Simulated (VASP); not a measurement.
# CuS (zincblende type) (F-43m) in VASP: notebook, part 2 of 2

VASP 6.6.1.

## Step 4: Single point, PBEsol (16.83 Å³/atom)

This run uses another cell than the first one, of 16.83 Å³/atom.

POSCAR

```
CuS
1.0
    0.0000000000      2.5624922292      2.5624922292
    2.5624922292      0.0000000000      2.5624922292
    2.5624922292      2.5624922292      0.0000000000
Cu S
1 1
Direct
    0.0000000000      0.0000000000      0.0000000000
    0.2500000000      0.2500000000      0.2500000000
```

INCAR.step1

```
  PREC = Accurate
  ENCUT = 520
  EDIFF = 1E-7
  ISMEAR = -1
  SIGMA = 0.05
  LREAL = F
  LASPH = T
  NELM = 80
  ALGO = Normal
  ISIF = 2
  LWAVE = F
  LCHARG = T
  LMAXMIX = 4
  GGA = PS
  NBANDS = 16
```

KPOINTS.step1

```
Automatic mesh
0
Gamma
  14 14 14
```

INCAR.step2

```
  PREC = Accurate
  ENCUT = 520
  EDIFF = 1E-7
  ISMEAR = -5
  SIGMA = 0.05
  LREAL = F
  LASPH = T
  NELM = 80
  ALGO = Normal
  ISIF = 2
  LWAVE = F
  LCHARG = F
  LMAXMIX = 4
  GGA = PS
  LORBIT = 11
  NEDOS = 2001
  ICHARG = 11
```

KPOINTS.step2

```
Automatic mesh
0
Gamma
  21 21 21
```

Potentials or basis: VASP PAW PBE potentials, release 64 (Cu, S).

On the command line:

```bash
cat potpaw_PBE.64/Cu/POTCAR potpaw_PBE.64/S/POTCAR > POTCAR
cp INCAR.step1 INCAR
cp KPOINTS.step1 KPOINTS
mpirun -np 1 vasp_std > vasp.out
cp INCAR.step2 INCAR
cp KPOINTS.step2 KPOINTS
mpirun -np 1 vasp_std > vasp.out
```

OUTCAR:

```text
PREC = Accurate
   ENCUT = 520
   EDIFF = 1E-7
   ISMEAR = -5
   LREAL = F
   LASPH = T
   NELM = 80
   ISIF = 2
   GGA = PS
   LORBIT = 11
   ICHARG = 11

 ion  position               nearest neighbor table
   1  0.000  0.000  0.000-   2 2.22   2 2.22   2 2.22   2 2.22
   2  0.250  0.250  0.250-   1 2.22   1 2.22   1 2.22   1 2.22

  LATTYP: Found a face centered cubic cell.
 ALAT       =     5.1249844584

  Lattice vectors:

 A1 = (   0.0000000000,   2.5624922292,   2.5624922292)
 A2 = (   2.5624922292,   0.0000000000,   2.5624922292)
 A3 = (   2.5624922292,   2.5624922292,   0.0000000000)

Analysis of symmetry for initial positions (statically):
=====================================================================
 Subroutine PRICEL returns:
 Original cell was already a primitive cell.

 Routine SETGRP: Setting up the symmetry group for a
 face centered cubic supercell.

 Subroutine GETGRP returns: Found 24 space group operations
 (whereof 24 operations were pure point group operations)
 out of a pool of 48 trial point group operations.

The static configuration has the point symmetry T_d .

Analysis of symmetry for dynamics (positions and initial velocities):
=====================================================================
 Subroutine PRICEL returns:
 Original cell was already a primitive cell.

 Routine SETGRP: Setting up the symmetry group for a
 face centered cubic supercell.

 Subroutine GETGRP returns: Found 24 space group operations
 (whereof 24 operations were pure point group operations)
 out of a pool of 48 trial point group operations.

The dynamic configuration has the point symmetry T_d .

 Subroutine INISYM returns: Found 24 space group operations
 (whereof 24 operations are pure point group operations),
 and found     1 'primitive' translations

----------------------------------------------------------------------------------------
[... 129 lines left out ...]
  volume of cell :       33.65
 maximum number of plane-waves:       934

 number of electron      16.9999988 magnetization

 Free energy of the ion-electron system (eV)
  ---------------------------------------------------
  ext. energy  EPLUGINS =         0.00000000
  ---------------------------------------------------
  free energy    TOTEN  =        -9.11625208 eV

  energy without entropy =       -9.11625208  energy(sigma->0) =       -9.11625208

 E-fermi :   4.7269     XC(G=0): -10.6019

 val. band max:        4.7307084566   @ k =   0.1905   0.1429   0.0000
 cond. band min:       4.7025308734   @ k =  -0.1429   0.1429   0.0000
 fundamental gap:     -0.0281775832
 Fermi energy:         4.7268733308

 k-point     1 :       0.0000    0.0000    0.0000
  band No.  band energies     occupation
      1      -9.3022      2.00000
      2       0.3421      2.00000
      3       0.3421      2.00000
      4       0.3421      2.00000
      5       1.9922      2.00000
      6       1.9922      2.00000
      7       6.0622      0.00000
      8       6.0622      0.00000
      9       6.0622      0.00000
     10       8.2789      0.00000
     11      11.9698      0.00000
     12      11.9698      0.00000
[... 331 lines left out ...]
 k-point    24 :      -0.3810    0.0476    0.0000
  band No.  band energies     occupation
      1      -8.2571      2.00000
      2      -0.8727      2.00000
      3       0.5208      2.00000
      4       0.5454      2.00000
      5       2.0185      2.00000
      6       2.0580      2.00000
      7       2.4576      2.00000
      8       4.8033      0.44375
      9       5.0249      0.00000
     10       9.5693      0.00000
     11      12.4916      0.00000
     12      12.6024      0.00000

 [... further k-points ...]

------------------------ aborting loop because EDIFF is reached ----------------------------------------

  FORCE on cell =-STRESS in cart. coord.  units (eV):
  Direction    XX          YY          ZZ          XY          YZ          ZX
  --------------------------------------------------------------------------------------
  -------------------------------------------------------------------------------------
  Total        0.0306210      0.0306210      0.0306210     -0.0000000     -0.0000000      0.0000000
  in kB        1.4578472      1.4578472      1.4578472     -0.0000000     -0.0000000      0.0000000
  external PRESSURE =       1.4578472 kB  Pullay stress =       0.0000000 kB

 VOLUME and BASIS-vectors are now :
 -----------------------------------------------------------------------------
  energy-cutoff  :      520.00
  volume of cell :       33.65
      direct lattice vectors                 reciprocal lattice vectors
     0.000000000  2.562492229  2.562492229    -0.195122543  0.195122543  0.195122543
     2.562492229  0.000000000  2.562492229     0.195122543 -0.195122543  0.195122543
     2.562492229  2.562492229  0.000000000     0.195122543  0.195122543 -0.195122543

 POSITION                                       TOTAL-FORCE (eV/Angst)
 -----------------------------------------------------------------------------------
      0.00000      0.00000      0.00000         0.000000     -0.000000      0.000000
      1.28125      1.28125      1.28125        -0.000000      0.000000     -0.000000
 -----------------------------------------------------------------------------------
    total drift:                                0.000001      0.000001      0.000001

  FREE ENERGIE OF THE ION-ELECTRON SYSTEM (eV)
  ---------------------------------------------------
  free  energy   TOTEN  =        -9.1162520821 eV

  energy  without entropy=       -9.1162520821  energy(sigma->0) =       -9.11625208

 total charge

# of ion       s       p       d       tot
------------------------------------------
    1        0.453   0.476   9.135  10.063
    2        1.326   2.342   0.000   3.668
--------------------------------------------------
tot          1.779   2.818   9.135  13.731
```

OSZICAR.step1:

```text
N       E                     dE             d eps       ncg     rms          rms(c)
DAV:   1     0.906853951938E+02    0.90685E+02   -0.76254E+03  3392   0.131E+03
DAV:   2    -0.478942089495E+01   -0.95475E+02   -0.86038E+02  3624   0.245E+02
DAV:   3    -0.109578365473E+02   -0.61684E+01   -0.60060E+01  4304   0.648E+01
DAV:   4    -0.111002429989E+02   -0.14241E+00   -0.14226E+00  3872   0.928E+00
DAV:   5    -0.111049263501E+02   -0.46834E-02   -0.46827E-02  4784   0.188E+00    0.123E+01
DAV:   6    -0.112465556986E+02   -0.14163E+00   -0.24008E+01  3384   0.143E+02    0.103E+01
DAV:   7    -0.912802571073E+01    0.21185E+01   -0.62850E+00  4168   0.822E+01    0.286E+00
DAV:   8    -0.914721506438E+01   -0.19189E-01   -0.44537E-01  4744   0.154E+01    0.160E+00
DAV:   9    -0.912219598896E+01    0.25019E-01   -0.11629E-01  4752   0.103E+01    0.328E-01
DAV:  10    -0.912252415517E+01   -0.32817E-03   -0.59337E-03  5008   0.958E-01    0.237E-01
DAV:  11    -0.912256395530E+01   -0.39800E-04   -0.11669E-04  5304   0.149E-01    0.129E-01
DAV:  12    -0.912251666275E+01    0.47293E-04   -0.32209E-04  4272   0.579E-01    0.817E-02
DAV:  13    -0.912250711706E+01    0.95457E-05   -0.21032E-05  5104   0.114E-01    0.514E-02
DAV:  14    -0.912250782787E+01   -0.71081E-06   -0.13269E-06  4112   0.899E-03    0.578E-02
DAV:  15    -0.912250402002E+01    0.38079E-05   -0.62396E-06  4896   0.416E-02    0.278E-02
DAV:  16    -0.912250401632E+01    0.36982E-08   -0.19490E-06  5496   0.179E-02    0.122E-02
DAV:  17    -0.912250403779E+01   -0.21468E-07   -0.83565E-08  2264   0.509E-03
   1 F= -.91225040E+01 E0= -.91158629E+01  d E =-.132822E-01
```

It took 2.5 min on 1 thread of Intel Xeon Platinum 8488C (Sapphire Rapids), shared host; peak memory 0.25 GiB.

What came out:

- Valence electrons inside the program's atomic spheres: Cu 10.06; S 3.67

Levels at points of the mesh, in eV from the Fermi level:
```tsv
k point	band 7	band 8	band 9	band 10	band 11	band 12
(0.00, 0.00, 0.00)	1.34	1.34	1.34	3.55	7.24	7.24
```

Caveat: the PAW data sets were made with another functional, which shifts forces and pressure a little.
